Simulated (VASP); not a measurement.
Computed with revPBE GGA, VASP's PBE PAW potentials (set 64) (plane waves; VASP).

VASP input:

KPOINTS:
```
k-points along high-symmetry lines
15
Line-mode
Reciprocal
  0.000000   0.000000   0.000000 ! GAMMA
  0.500000   0.000000   0.500000 ! X

  0.500000   0.000000   0.500000 ! X
  0.625000   0.250000   0.625000 ! U

  0.375000   0.375000   0.750000 ! K
  0.000000   0.000000   0.000000 ! GAMMA

  0.000000   0.000000   0.000000 ! GAMMA
  0.500000   0.500000   0.500000 ! L

  0.500000   0.500000   0.500000 ! L
  0.500000   0.250000   0.750000 ! W

  0.500000   0.250000   0.750000 ! W
  0.500000   0.000000   0.500000 ! X
```

**POSCAR**
```
NiSi2
1
   -0.0000000000     2.7374143464     2.7374143464
    2.7374143464     0.0000000000     2.7374143464
    2.7374143464     2.7374143464     0.0000000000
Si Ni
2 1
Direct
  0.2500000000   0.2500000000   0.2500000000
  0.7500000000   0.7500000000   0.7500000000
  0.0000000000   0.0000000000   0.0000000000
```

**INCAR**
```
ALGO  =  Normal
EDIFF  =  1E-7
ENCUT  =  520
GGA  =  RE
ICHARG  =  11
ISMEAR  =  0
LASPH  =  .True.
LCHARG  =  .False.
LMAXMIX  =  4
LORBIT  =  11
LREAL  =  .False.
LWAVE  =  .False.
NELM  =  100
PREC  =  Accurate
SIGMA  =  0.05
SYSTEM  =  NiSi2
```

POTCAR, in this order: Si Ni (PBE.64 set). Program: vasp_std. Read from the step before: CHGCAR.

What VASP printed:

File OSZICAR:
```
       N       E                     dE             d eps       ncg     rms          rms(c)
DAV:   1     0.700269530217E+02    0.70027E+02   -0.79919E+03  2340   0.141E+03
DAV:   2    -0.118800081299E+02   -0.81907E+02   -0.77307E+02  2435   0.250E+02
DAV:   3    -0.155262949384E+02   -0.36463E+01   -0.35325E+01  3053   0.578E+01
DAV:   4    -0.155900058216E+02   -0.63711E-01   -0.63524E-01  2811   0.702E+00
DAV:   5    -0.155918015713E+02   -0.17957E-02   -0.17943E-02  3082   0.121E+00
DAV:   6    -0.155918697679E+02   -0.68197E-04   -0.68195E-04  3344   0.214E-01
DAV:   7    -0.155918708932E+02   -0.11252E-05   -0.11256E-05  3085   0.217E-02
DAV:   8    -0.155918709387E+02   -0.45500E-07   -0.44868E-07  2341   0.347E-03
   1 F= -.15591871E+02 E0= -.15591033E+02  d E =-.167585E-02
```

OUTCAR:
```
 val. band max:       10.0925584373   @ k =   0.6161   0.2321   0.6161

 cond. band min:      10.1416157100   @ k =   0.3750   0.3750   0.7500



 k-point     1 :       0.0000    0.0000    0.0000
  band No.  band energies     occupation
      1      -3.5228      2.00000
      2       5.0098      2.00000
      3       5.0098      2.00000
      4       5.0098      2.00000
      5       6.6569      2.00000
      6       6.6569      2.00000
      7       9.4445      2.00000
      8      11.6137      0.00000
      9      11.6137      0.00000
     10      11.6137      0.00000
     11      12.3005      0.00000
     12      12.3005      0.00000
     13      12.3005      0.00000

 k-point     2 :       0.0357    0.0000    0.0357
  band No.  band energies     occupation
      1      -3.4983      2.00000
      2       4.9669      2.00000
      3       5.0117      2.00000
      4       5.0117      2.00000
      5       6.6426      2.00000
      6       6.6615      2.00000
      7       9.4461      2.00000
      8      11.2426      0.00000
      9      11.2426      0.00000
     10      11.6947      0.00000
     11      12.1925      0.00000
     12      12.7036      0.00000
     13      12.7036      0.00000

 k-point     3 :       0.0714    0.0000    0.0714
  band No.  band energies     occupation
      1      -3.4247      2.00000
      2       4.8453      2.00000
      3       5.0177      2.00000
      4       5.0177      2.00000
      5       6.5987      2.00000
      6       6.6751      2.00000
      7       9.4503      2.00000
      8      10.6892      0.00000
      9      10.6892      0.00000
     10      11.8591      0.00000
     11      11.9311      0.00000
     12      13.3478      0.00000
     13      13.3480      0.00000

 k-point     4 :       0.1071    0.0000    0.1071
  band No.  band energies     occupation
      1      -3.3025      2.00000
      2       4.6627      2.00000
      3       5.0284      2.00000
      4       5.0284      2.00000
...
```

The density is held fixed in this step, so its total energy and stress have no physical meaning.

The compound is NiSi2 in the fluorite structure. It was relaxed first. The run is not spin-polarised, so no magnetic state was tried. The result is a metal: the "val. band max" and "cond. band min" that VASP prints are only the highest filled and lowest empty levels among the sampled k-points, not the edges of a gap.
